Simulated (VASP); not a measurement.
The system is Hg2SeO.

```xyz
4
Lattice="1.9028 1.0986 6.4606 -1.9028 1.0986 6.4606 0.0000 -2.1971 6.4606" Properties=species:S:1:pos:R:3 pbc="T T T"
O     0.0000    0.0000   -0.0726
Se    0.0000    0.0000    9.8353
Hg    0.0000    0.0000   12.3830
Hg    0.0000    0.0000    2.0816
```

The cell was built by a generator and needn't be a form met in nature.

The cell isn't the ideal one: hydrostatic strain -4.2%.

Base run:

```yaml
Program: VASP 6.6.1
Functional: PBE
Potentials_or_basis: VASP PAW PBE potentials, release 64 (O, Se, Hg)
Cutoff: 520 eV
k_mesh: 8 × 8 × 8
Occupations: fermi-dirac, width 0.02 eV
Spin: no spin polarisation
```

Its results: band gap on the k mesh none (metal or under the smearing width); pressure 14.5 GPa; largest force 0.173 eV/Å.

**Question.** The run is repeated on the same cell with these changes: functional from PBE to r2SCAN; further incar settings from ALGO = Fast; EDIFF = 1e-06; NBANDS = 26 to ALGO = Normal; EDIFF = 1e-06; NBANDS = 26. What comes out?

**Answer.** Band gap on the k mesh none (metal or under the smearing width); pressure 12.0 GPa; largest force 0.097 eV/Å.

Caveats: the PAW data sets were made with another functional, which shifts forces and pressure a little (some runs).

Wall-clock times with 4 atoms in the input: PBE single point, 6.8 min; r2SCAN single point, 24 min. They ran on one MPI rank of Intel Xeon Platinum 8259CL (Skylake/Cascade Lake). Launch command: `mpirun -np 1 vasp_std > vasp.out`. Each time covers all that its run computed. The hosts were shared with other jobs, which can slow a run.
